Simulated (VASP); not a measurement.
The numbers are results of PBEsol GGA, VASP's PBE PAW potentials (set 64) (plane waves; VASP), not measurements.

The input files of a VASP run:

**INCAR**
```
GGA = PS   # PBEsol
EDIFF = 1E-6   # SCF stop (eV)
SIGMA = 0.05   # width (eV)
LWAVE = .FALSE.
NELM = 100
LREAL = .FALSE.   # projection in real space or not
LASPH = .TRUE.
LCHARG = .FALSE.
LMAXMIX = 4   # l cut-off of mixed one-centre charges
ISIF = 2   # forces and stress, cell fixed
ISMEAR = 0   # Gaussian
ALGO = Normal   # blocked Davidson
PREC = Accurate
ENCUT = 320   # plane-wave cut-off (eV)
SYSTEM = ZnF2
```

**KPOINTS**
```
Automatic mesh
0
Gamma
6 6 6
0.5 0.5 0.5
```

POSCAR:
```
ZnF2
1
    4.7560830000     0.0000000000     0.0000000000
    0.0000000000     4.7560830000     0.0000000000
    0.0000000000     0.0000000000     3.1682920000
Zn F
2 4
Direct
  0.5000000000   0.5000000000   0.5000000000
  0.0000000000   0.0000000000   0.0000000000
  0.6968600000   0.6968600000   0.0000000000
  0.3031400000   0.3031400000   0.0000000000
  0.8031400000   0.1968600000   0.5000000000
  0.1968600000   0.8031400000   0.5000000000
```

POTCAR, in this order: Zn F (PBE.64 set). Program: vasp_std.

Output

File OSZICAR:
```
       N       E                     dE             d eps       ncg     rms          rms(c)
DAV:   1     0.466519342488E+03    0.46652E+03   -0.21037E+04  1132   0.163E+03
DAV:   2     0.199817969172E+02   -0.44654E+03   -0.42949E+03  1236   0.428E+02
DAV:   3    -0.260975726213E+02   -0.46079E+02   -0.45856E+02  1305   0.156E+02
DAV:   4    -0.268048546905E+02   -0.70728E+00   -0.70683E+00  1291   0.214E+01
DAV:   5    -0.268101296272E+02   -0.52749E-02   -0.52744E-02  1305   0.174E+00    0.129E+01
DAV:   6    -0.251502016460E+02    0.16599E+01   -0.30722E+00  1867   0.368E+01    0.869E+00
DAV:   7    -0.250871905661E+02    0.63011E-01   -0.14821E+00  1305   0.101E+01    0.449E+00
DAV:   8    -0.250815340935E+02    0.56565E-02   -0.59805E-01  1698   0.175E+01    0.134E+00
DAV:   9    -0.250439541829E+02    0.37580E-01   -0.12510E-01  1867   0.120E+01    0.271E-01
DAV:  10    -0.250456824651E+02   -0.17283E-02   -0.39379E-02  1687   0.303E+00    0.121E-01
DAV:  11    -0.250461023701E+02   -0.41990E-03   -0.53742E-03  1320   0.884E-01    0.291E-02
DAV:  12    -0.250461917790E+02   -0.89409E-04   -0.56467E-04  1228   0.362E-01    0.346E-02
DAV:  13    -0.250461687879E+02    0.22991E-04   -0.13661E-04  1340   0.227E-01    0.864E-03
DAV:  14    -0.250461671371E+02    0.16508E-05   -0.91398E-06  1224   0.129E-01    0.273E-03
DAV:  15    -0.250461676127E+02   -0.47556E-06   -0.69922E-06  1221   0.203E-02
   1 F= -.25046168E+02 E0= -.25046168E+02  d E =-.995962E-13
```

**OUTCAR**
```
------------------------ aborting loop because EDIFF is reached ----------------------------------------
  FORCE on cell =-STRESS in cart. coord.  units (eV):
  Direction    XX          YY          ZZ          XY          YZ          ZX
  --------------------------------------------------------------------------------------
  Total      -24.1696918    -24.1696918    -24.0759188     -0.0000000      0.0000000      0.0000000
  in kB     -540.3282123   -540.3282123   -538.2318600     -0.0000000      0.0000000      0.0000000
  external PRESSURE =    -539.6294282 kB  Pullay stress =       0.0000000 kB
  volume of cell :       71.67
      direct lattice vectors                 reciprocal lattice vectors
     4.756083000  0.000000000  0.000000000     0.210257054  0.000000000  0.000000000
     0.000000000  4.756083000  0.000000000     0.000000000  0.210257054  0.000000000
     0.000000000  0.000000000  3.168292000     0.000000000  0.000000000  0.315627474
 POSITION                                       TOTAL-FORCE (eV/Angst)
 -----------------------------------------------------------------------------------
      2.37804      2.37804      1.58415         0.000000      0.000000     -0.000000
      0.00000      0.00000      0.00000         0.000000      0.000000     -0.000000
      3.31432      3.31432      0.00000        -0.105215     -0.105215     -0.000000
      1.44176      1.44176      0.00000         0.105215      0.105215      0.000000
      3.81980      0.93628      1.58415         0.105215     -0.105215     -0.000000
      0.93628      3.81980      1.58415        -0.105215      0.105215     -0.000000
 -----------------------------------------------------------------------------------
    total drift:                                0.000000      0.000000      0.000000
  FREE ENERGIE OF THE ION-ELECTRON SYSTEM (eV)
  ---------------------------------------------------
  free  energy   TOTEN  =       -25.0461676127 eV

  energy  without entropy=      -25.0461676127  energy(sigma->0) =      -25.04616761
```
(Selected blocks of OUTCAR.)

At this cut-off the stress carries a Pulay error, which pulls relaxed volumes low.

The structure comes from a computed database's ZnF2 entry; how it stands against other phases isn't given here. The cell was not relaxed at this level. The run is one of a series of settings (ENCUT = 320, KPOINTS 6×6×6 Γ-centred mesh shifted by (0.5, 0.5, 0.5) against the base run), some of them coarse on purpose.
